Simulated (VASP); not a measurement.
# Mo(100): what the settings do to the work function, part 2 of 2

Aim: find which settings matter for a slab model of Mo(100), and what they cost.

VASP 6.6.1, plane waves and PAW; the level of theory is named at each step.

So far, highest filled level below the vacuum (eV): step 2 (the base run, PBE) 3.95; step 12 (a lower cutoff, ENCUT 280, PBE) 3.94; step 13 (another smearing width, SIGMA 0.02, PBE) 3.94; step 14 (another smearing width, SIGMA 0.4, PBE) 3.98; step 15 (another level, functional LDA, disp none) 4.29.

## 18. Another level, functional optB88-vdW, disp nonlocal

This step: optB88-vdW; plane waves and PAW (Mo) (VASP 6.6.1).

The input, INCAR:

```
SYSTEM = Mo
PREC = Normal
ENCUT = 350
EDIFF = 1E-06
NELM = 120
ISMEAR = 1
SIGMA = 0.1
LREAL = .FALSE.
ALGO = Normal
GGA = BO
AGGAC = 0
LUSE_VDW = .TRUE.
PARAM1 = 0.1833333333
PARAM2 = 0.22
LASPH = .TRUE.
NBANDS = 28
LORBIT = 11
LWAVE = .FALSE.
LCHARG = .FALSE.
KPAR = 4
IDIPOL = 3
LDIPOL = .TRUE.
DIPOL = 0.5 0.5 0.5
LVHAR = .TRUE.
LVACPOTAV = .TRUE.
```

The input, POSCAR:

```
Mo
1.0
    3.1500000000      0.0000000000      0.0000000000
    0.0000000000      3.1500000000      0.0000000000
    0.0000000000      0.0000000000     27.4500000000
Mo
7
Direct
    0.0000000000      0.0000000000      0.3278688525
    0.5000000000      0.5000000000      0.3852459016
    0.0000000000      0.0000000000      0.4426229508
    0.5000000000      0.5000000000      0.5000000000
    0.0000000000      0.0000000000      0.5573770492
    0.5000000000      0.5000000000      0.6147540984
    0.0000000000      0.0000000000      0.6721311475
```

The input, KPOINTS:

```
Automatic mesh
0
Gamma
8 8 1
0 0 0
```

The projector-augmented-wave data sets are Mo (PBE family, release 64).

Launch:

```
> mpirun -np 4 vasp_std
```

Elapsed: 2.7 min, on 4 MPI ranks of AMD EPYC 7R43, shared host; peak memory 1.4 GiB; 11 min of CPU time.

Against the base run its depth below the vacuum changes by +0.34 eV.

## 19. Another level, functional r2SCAN, disp none

This step: r2SCAN; plane waves and PAW (Mo) (VASP 6.6.1).

Edit INCAR of step 18 so:

```diff
@@ -9,7 +9,3 @@
 ALGO = Normal
-GGA = BO
-AGGAC = 0
-LUSE_VDW = .TRUE.
-PARAM1 = 0.1833333333
-PARAM2 = 0.22
+METAGGA = R2SCAN
 LASPH = .TRUE.
```

POSCAR is that of step 18.

KPOINTS is that of step 18.

Launch:

```
> mpirun -np 4 vasp_std
```

Wall time 2.1 min (4 MPI ranks); peak memory 0.67 GiB; 8.5 min of CPU time.

Against the base run its depth below the vacuum changes by -0.11 eV.

## 20. The series together

Times are for 4 MPI ranks of AMD EPYC 7R43, shared host. The series side by side:

| no. | functional | highest filled level below the vacuum (eV) | time | memory (GiB) |
| --- | --- | --- | --- | --- |
| 1 | LDA | 4.292 | 28 s | 0.56 |
| 2 | PBEsol | 4.051 | 27 s | 0.62 |
| 3 | RPBE | 3.757 | 41 s | 0.67 |
| 4 | optB88-vdW | 4.289 | 2.7 min | 1.4 |
| 5 | r2SCAN | 3.836 | 2.1 min | 0.67 |

## 21. With spin orbit coupling

This step: PBE, spin-orbit coupling; plane waves and PAW (Mo) (VASP 6.6.1).

For heavy elements spin-orbit coupling shifts the highest filled levels.

Edit INCAR of step 19 so:

```diff
@@ -9,5 +9,10 @@
 ALGO = Normal
-METAGGA = R2SCAN
+GGA = PE
+LNONCOLLINEAR = .TRUE.
+MAGMOM = 0 0 0 0 0 0 0 0 0 0 0 0 0 0 0 0 0 0 0 0 0
+NBANDS = 56
+GGA_COMPAT = .FALSE.
 LASPH = .TRUE.
-NBANDS = 28
+LSORBIT = .TRUE.
+LMAXMIX = 4
 LORBIT = 11
```

POSCAR is that of step 19.

KPOINTS is that of step 19.

Launch:

```
> mpirun -np 4 vasp_ncl
```

Wall time 3.1 min (4 MPI ranks); peak memory 1.6 GiB.

LASPH is switched on together with spin-orbit coupling, so the change from the scalar run holds both.

This step gave:

```
electronic cycles                          : 32
free energy (TOTEN)                        : -72.4316 eV
energy at zero smearing                    : -72.4319 eV
Fermi energy                               : 0.381 eV
vacuum levels                              : 4.346, 4.346 eV
work functions of the upper and lower face : 3.965, 3.965 eV
highest filled level below the vacuum      : 3.965 eV
```

Against the base run its depth below the vacuum changes by +0.02 eV.

## 22. Cost and result by level

Times are for 4 MPI ranks of AMD EPYC 7R43, shared host. The runs compared:

| no. | run | electronic cycles | bands | pressure (GPa) | eigenvalues first band | highest filled level below the vacuum (eV) | time | memory (GiB) |
| --- | --- | --- | --- | --- | --- | --- | --- | --- |
| 1 | base run | 26 | 28 | -4.378 | 13 | 3.947 | 24 s | 0.63 |
| 2 | series over the cutoff | 29 | 28 | -6.149 | 13 | 3.937 | 14 s | 0.45 |
| 3 | series over the cutoff | 31 | 28 | -4.435 | 13 | 3.945 | 21 s | 0.57 |
| 4 | series over the smearing | 30 | 28 | -4.381 | 13 | 3.937 | 27 s | 0.66 |
| 5 | series over the smearing | 30 | 28 | -4.354 | 13 | 3.976 | 26 s | 0.65 |
| 6 | with spin orbit coupling | 32 | 56 | -4.340 | 35 | 3.965 | 3.1 min | 1.6 |

## 23. All runs together

This step: slab, study of settings, base PBE; plane waves and PAW (VASP 6.6.1).

This step runs nothing: it gathers the runs above.

This step gave:

| Item | Value |
| --- | --- |
| highest filled level below the vacuum | 3.947 eV |

Energies of other functionals are not comparable and are left out. All runs:

| change from the base run | level below the vacuum (eV) | shift (eV) | energy change (meV/atom) | core seconds |
| --- | --- | --- | --- | --- |
| base | 3.947 | 0 | 0 | 96 |
| mesh 3 x 3 | 4.54 | 0.593 | 136.6 | 25.6 |
| mesh 5 x 5 | 3.964 | 0.017 | -6.7 | 44 |
| mesh 12 x 12 | 3.948 | 0.001 | 1.3 | 168 |
| vacuum 5 A | - | - | -29.4 | 47.2 |
| vacuum 8 A | - | - | -1.2 | 73.6 |
| vacuum 24 A | 3.95 | 0.004 | 0 | 132 |
| cutoff 210 eV | 3.937 | -0.01 | 4.4 | 56.8 |
| cutoff 280 eV | 3.945 | -0.002 | 3.5 | 84 |
| smearing 0.02 eV | 3.937 | -0.01 | -0.1 | 108 |
| smearing 0.4 eV | 3.976 | 0.029 | -0.1 | 104 |
| LDA | 4.292 | 0.345 | - | 112 |
| PBEsol | 4.051 | 0.104 | - | 108 |
| RPBE | 3.757 | -0.19 | - | 164 |
| optB88-vdW | 4.289 | 0.342 | - | 652 |
| r2SCAN | 3.836 | -0.111 | - | 512 |
| spin-orbit coupling | 3.965 | 0.018 | - | 744 |

## 24. Summary of results

| Item | Value |
| --- | --- |
| highest filled level below the vacuum | 3.95 eV |

**Reading.** The base run puts the highest filled level 3.95 eV below the vacuum at the upper face. Among the meshes tried the largest shift is 0.59 eV (mesh 3 x 3, at 0.27 times the cost). The vacuum widths shift it by about 0.01 eV or less. The lower cutoffs shift it by about 0.01 eV or less. Among the smearing widths the largest shift is 0.03 eV (smearing 0.4 eV, at 1.1 times the cost). With vacuum 5 A and vacuum 8 A no flat vacuum forms, so no level is given there, and the line on vacuum widths holds for the others alone. The functionals span 0.54 eV, from RPBE to LDA. The program warns that it found no field-free region at its default tolerance, also in runs whose level could not be checked against a flat part of the potential; that adds doubt to those levels. The thickness of the slab was not varied, and the small cell can't reconstruct. The run with spin-orbit coupling also switches on LASPH, which the base run lacks. Costs come from a shared host, and the base run also writes a finer density of states, so small ratios mean little. All runs hold the atoms as cut and share one family of PAW data sets, so relaxation and each functional's own lattice are left out. LASPH is on in the runs with optB88-vdW and r2SCAN and off in those with LDA, PBE, PBEsol and RPBE, so these rows differ in more than the functional.

[Lines on the potential files, build, host, timing and source positions are cut from VASP's logs without a mark.]

[Logs are printed without paths, hosts, clocks, repeated set-up lines and the standing remarks that a program may print on its own settings, such as how far it seeks lower states.]

[Hosts, paths, dates, database ids (printed as entryN), source tags and the programs' standing remarks are cut or masked in the printed files.]

[Runs that stopped without an error message from VASP are left out.]

[In band tables of VASP the shares of atoms and orbitals are scaled to a sum of 1 inside the atoms' spheres.]
